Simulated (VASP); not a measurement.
OSZICAR of a VASP run on Ru16W3S6:

File OSZICAR:
```
...
DAV:   3    -0.211671376949E+03    0.21302E-01   -0.10593E+00  1708   0.406E+00    0.210E+00
DAV:   4    -0.211598749326E+03    0.72628E-01   -0.30271E-01  1818   0.203E+00    0.721E-01
DAV:   5    -0.211591637971E+03    0.71114E-02   -0.33832E-02  1580   0.802E-01    0.395E-01
DAV:   6    -0.211592286543E+03   -0.64857E-03   -0.11320E-02  1532   0.392E-01    0.408E-01
DAV:   7    -0.211590740638E+03    0.15459E-02   -0.61580E-03  1548   0.331E-01    0.210E-01
DAV:   8    -0.211590994454E+03   -0.25382E-03   -0.24066E-03  1844   0.190E-01    0.138E-01
DAV:   9    -0.211590693577E+03    0.30088E-03   -0.25234E-03  1676   0.215E-01    0.711E-02
DAV:  10    -0.211590707606E+03   -0.14029E-04   -0.63583E-04  1692   0.848E-02    0.573E-02
DAV:  11    -0.211590645120E+03    0.62486E-04   -0.22946E-04  1468   0.607E-02    0.341E-02
DAV:  12    -0.211590639510E+03    0.56097E-05   -0.48871E-05   972   0.240E-02
  35 F= -.22367467E+03 E0= -.22367618E+03  d E =-.116064E-01
       N       E                     dE             d eps       ncg     rms          rms(c)
DAV:   1    -0.211580056682E+03    0.10588E-01   -0.10648E+00  1090   0.252E+00    0.544E-01
DAV:   2    -0.211603376508E+03   -0.23320E-01   -0.10033E-01  1692   0.120E+00    0.104E+00
DAV:   3    -0.211602281555E+03    0.10950E-02   -0.25659E-01  1740   0.193E+00    0.104E+00
DAV:   4    -0.211583467168E+03    0.18814E-01   -0.60152E-02  1834   0.935E-01    0.305E-01
DAV:   5    -0.211582546169E+03    0.92100E-03   -0.58877E-03  1532   0.325E-01    0.202E-01
DAV:   6    -0.211582507697E+03    0.38472E-04   -0.27641E-03  1559   0.205E-01    0.170E-01
DAV:   7    -0.211582234274E+03    0.27342E-03   -0.11266E-03  1524   0.143E-01    0.942E-02
DAV:   8    -0.211582315584E+03   -0.81310E-04   -0.50440E-04  1612   0.842E-02    0.844E-02
DAV:   9    -0.211582240363E+03    0.75220E-04   -0.39590E-04  1479   0.791E-02    0.404E-02
DAV:  10    -0.211582224318E+03    0.16046E-04   -0.16618E-04  1180   0.480E-02    0.243E-02
DAV:  11    -0.211582219170E+03    0.51476E-05   -0.34633E-05   884   0.234E-02
  36 F= -.22367568E+03 E0= -.22367735E+03  d E =-.126183E-01
       N       E                     dE             d eps       ncg     rms          rms(c)
DAV:   1    -0.211575590083E+03    0.66342E-02   -0.20348E+00  1090   0.350E+00    0.480E-01
DAV:   2    -0.211607708682E+03   -0.32119E-01   -0.14168E-01  1620   0.139E+00    0.124E+00
DAV:   3    -0.211591036254E+03    0.16672E-01   -0.24094E-01  1708   0.191E+00    0.817E-01
DAV:   4    -0.211579232569E+03    0.11804E-01   -0.46270E-02  1775   0.872E-01    0.267E-01
DAV:   5    -0.211578656248E+03    0.57632E-03   -0.77773E-03  1564   0.376E-01    0.208E-01
DAV:   6    -0.211578791811E+03   -0.13556E-03   -0.27621E-03  1700   0.228E-01    0.198E-01
DAV:   7    -0.211578238673E+03    0.55314E-03   -0.24804E-03  1543   0.212E-01    0.999E-02
DAV:   8    -0.211578349536E+03   -0.11086E-03   -0.15853E-03  1900   0.147E-01    0.979E-02
DAV:   9    -0.211578197823E+03    0.15171E-03   -0.10773E-03  1623   0.133E-01    0.425E-02
DAV:  10    -0.211578214270E+03   -0.16447E-04   -0.28670E-04  1628   0.622E-02    0.448E-02
DAV:  11    -0.211578182017E+03    0.32253E-04   -0.10999E-04  1364   0.407E-02    0.164E-02
DAV:  12    -0.211578176776E+03    0.52408E-05   -0.33709E-05   892   0.199E-02
  37 F= -.22368210E+03 E0= -.22368403E+03  d E =-.641952E-02
       N       E                     dE             d eps       ncg     rms          rms(c)
DAV:   1    -0.211569373802E+03    0.88082E-02   -0.13939E+00  1090   0.290E+00    0.395E-01
DAV:   2    -0.211591490360E+03   -0.22117E-01   -0.98319E-02  1628   0.116E+00    0.103E+00
DAV:   3    -0.211579906571E+03    0.11584E-01   -0.17021E-01  1700   0.158E+00    0.673E-01
DAV:   4    -0.211571887500E+03    0.80191E-02   -0.30536E-02  1775   0.717E-01    0.226E-01
DAV:   5    -0.211571491978E+03    0.39552E-03   -0.51821E-03  1572   0.306E-01    0.175E-01
DAV:   6    -0.211571582753E+03   -0.90776E-04   -0.19103E-03  1724   0.191E-01    0.168E-01
DAV:   7    -0.211571204472E+03    0.37828E-03   -0.16444E-03  1543   0.174E-01    0.856E-02
DAV:   8    -0.211571286253E+03   -0.81781E-04   -0.11762E-03  1876   0.126E-01    0.828E-02
DAV:   9    -0.211571177824E+03    0.10843E-03   -0.84984E-04  1639   0.117E-01    0.390E-02
DAV:  10    -0.211571188089E+03   -0.10265E-04   -0.21350E-04  1612   0.538E-02    0.375E-02
DAV:  11    -0.211571162544E+03    0.25545E-04   -0.81959E-05  1276   0.355E-02    0.127E-02
DAV:  12    -0.211571159426E+03    0.31187E-05   -0.22321E-05   860   0.164E-02
  38 F= -.22368376E+03 E0= -.22368593E+03  d E =-.808276E-02
       N       E                     dE             d eps       ncg     rms          rms(c)
DAV:   1    -0.211567116659E+03    0.40459E-02   -0.86987E-01  1090   0.227E+00    0.495E-01
DAV:   2    -0.211601362424E+03   -0.34246E-01   -0.14392E-01  1732   0.141E+00    0.128E+00
DAV:   3    -0.211576991352E+03    0.24371E-01   -0.22389E-01  1724   0.183E+00    0.666E-01
DAV:   4    -0.211571297784E+03    0.56936E-02   -0.27885E-02  1607   0.731E-01    0.397E-01
DAV:   5    -0.211569249557E+03    0.20482E-02   -0.89505E-03  1548   0.406E-01    0.184E-01
DAV:   6    -0.211569264595E+03   -0.15038E-04   -0.22678E-03  1540   0.186E-01    0.168E-01
DAV:   7    -0.211569009639E+03    0.25496E-03   -0.81826E-04  1503   0.125E-01    0.854E-02
DAV:   8    -0.211569109581E+03   -0.99942E-04   -0.58030E-04  1596   0.988E-02    0.907E-02
DAV:   9    -0.211568999012E+03    0.11057E-03   -0.45943E-04  1532   0.881E-02    0.284E-02
DAV:  10    -0.211569004836E+03   -0.58240E-05   -0.20782E-04  1252   0.542E-02    0.319E-02
DAV:  11    -0.211568989691E+03    0.15144E-04   -0.57680E-05  1100   0.322E-02    0.186E-02
DAV:  12    -0.211568989673E+03    0.18113E-07   -0.64489E-06   812   0.787E-03
  39 F= -.22368659E+03 E0= -.22368883E+03  d E =-.282977E-02
       N       E                     dE             d eps       ncg     rms          rms(c)
DAV:   1    -0.211566706997E+03    0.22827E-02   -0.16582E-01  1090   0.990E-01    0.222E-01
DAV:   2    -0.211571075745E+03   -0.43687E-02   -0.19540E-02  1684   0.515E-01    0.453E-01
DAV:   3    -0.211569863384E+03    0.12124E-02   -0.42814E-02  1716   0.786E-01    0.384E-01
DAV:   4    -0.211567496729E+03    0.23667E-02   -0.84620E-03  1692   0.388E-01    0.166E-01
DAV:   5    -0.211567123177E+03    0.37355E-03   -0.16274E-03  1556   0.170E-01    0.755E-02
DAV:   6    -0.211567139465E+03   -0.16288E-04   -0.42991E-04  1516   0.829E-02    0.738E-02
DAV:   7    -0.211567083796E+03    0.55670E-04   -0.16896E-04  1455   0.580E-02    0.362E-02
DAV:   8    -0.211567096826E+03   -0.13031E-04   -0.10274E-04  1404   0.362E-02    0.357E-02
DAV:   9    -0.211567082054E+03    0.14773E-04   -0.94642E-05  1340   0.394E-02    0.132E-02
DAV:  10    -0.211567080748E+03    0.13058E-05   -0.11445E-05   708   0.146E-02
  40 F= -.22368687E+03 E0= -.22368912E+03  d E =-.310605E-02
       N       E                     dE             d eps       ncg     rms          rms(c)
DAV:   1    -0.211565378875E+03    0.17032E-02   -0.41717E-01  1090   0.156E+00    0.209E-01
DAV:   2    -0.211567479550E+03   -0.21007E-02   -0.15102E-02  1532   0.406E-01    0.298E-01
DAV:   3    -0.211574522309E+03   -0.70428E-02   -0.51289E-02  1812   0.842E-01    0.661E-01
DAV:   4    -0.211566368391E+03    0.81539E-02   -0.27519E-02  1908   0.660E-01    0.168E-01
DAV:   5    -0.211566036304E+03    0.33209E-03   -0.16314E-03  1604   0.156E-01    0.761E-02
DAV:   6    -0.211566118775E+03   -0.82470E-04   -0.59914E-04  1620   0.110E-01    0.907E-02
DAV:   7    -0.211566009702E+03    0.10907E-03   -0.52829E-04  1524   0.940E-02    0.474E-02
DAV:   8    -0.211566010524E+03   -0.82199E-06   -0.38923E-04  1596   0.731E-02    0.372E-02
DAV:   9    -0.211565984576E+03    0.25948E-04   -0.15762E-04  1391   0.499E-02    0.119E-02
DAV:  10    -0.211565985392E+03   -0.81601E-06   -0.29811E-05   916   0.232E-02
  41 F= -.22368816E+03 E0= -.22369037E+03  d E =-.128832E-02
       N       E                     dE             d eps       ncg     rms          rms(c)
DAV:   1    -0.211564954199E+03    0.10304E-02   -0.77885E-02  1090   0.676E-01    0.921E-02
DAV:   2    -0.211565820066E+03   -0.86587E-03   -0.45876E-03  1580   0.237E-01    0.204E-01
DAV:   3    -0.211565967876E+03   -0.14781E-03   -0.10043E-02  1700   0.379E-01    0.215E-01
DAV:   4    -0.211565151597E+03    0.81628E-03   -0.30639E-03  1759   0.229E-01    0.788E-02
DAV:   5    -0.211565075467E+03    0.76130E-04   -0.33704E-04  1588   0.715E-02    0.339E-02
DAV:   6    -0.211565091094E+03   -0.15627E-04   -0.11232E-04  1340   0.473E-02    0.402E-02
DAV:   7    -0.211565070585E+03    0.20509E-04   -0.79732E-05  1175   0.382E-02    0.198E-02
DAV:   8    -0.211565071708E+03   -0.11231E-05   -0.65337E-05  1020   0.321E-02
  42 F= -.22368827E+03 E0= -.22369053E+03  d E =-.140498E-02
       N       E                     dE             d eps       ncg     rms          rms(c)
DAV:   1    -0.211564864895E+03    0.20569E-03   -0.88981E-02  1090   0.716E-01    0.826E-02
DAV:   2    -0.211565081546E+03   -0.21665E-03   -0.20762E-03  1436   0.147E-01    0.826E-02
DAV:   3    -0.211566130542E+03   -0.10490E-02   -0.54795E-03  1788   0.276E-01    0.246E-01
DAV:   4    -0.211565057746E+03    0.10728E-02   -0.46029E-03  1716   0.262E-01    0.685E-02
DAV:   5    -0.211564992691E+03    0.65056E-04   -0.31332E-04  1532   0.704E-02    0.293E-02
DAV:   6    -0.211565012668E+03   -0.19978E-04   -0.12226E-04  1228   0.478E-02    0.371E-02
DAV:   7    -0.211564993775E+03    0.18893E-04   -0.13390E-04  1276   0.491E-02    0.225E-02
DAV:   8    -0.211564989978E+03    0.37975E-05   -0.51768E-05  1044   0.291E-02
  43 F= -.22368859E+03 E0= -.22369086E+03  d E =-.314169E-03
```

Task: Which electronic solver shows in the log?

Result: It is blocked Davidson (ALGO = Normal, or the opening steps of other solvers). The INCAR had ALGO = Normal.

Task: Can the final energy be trusted as converged?

Result: Self-consistency was reached. It stopped with EDIFF = 1E-5, NELM = 100, NSW = 70 and EDIFFG = -0.03 after 43 ionic steps (PBE GGA with D3 dispersion (Becke-Johnson damping), plane waves, VASP's PBE PAW potentials (set 64)).

The cell is a stack of two materials on one in-plane lattice.
